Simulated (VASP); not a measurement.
Method: PBEsol GGA, VASP's PBE PAW potentials (set 64) (plane waves; VASP).

Gaps are without spin-orbit coupling.

Problem. Order these relaxed crystals by band gap, smallest first: BaF2, Fm-3m (225); TlCl, Pm-3m (221); CuRhO2, R-3m (166); CdTe, P3_121 (152).

Solution. CdTe, P3_121 (152) (0.11 eV), CuRhO2, R-3m (166) (0.66 eV), TlCl, Pm-3m (221) (1.80 eV), BaF2, Fm-3m (225) (6.67 eV)
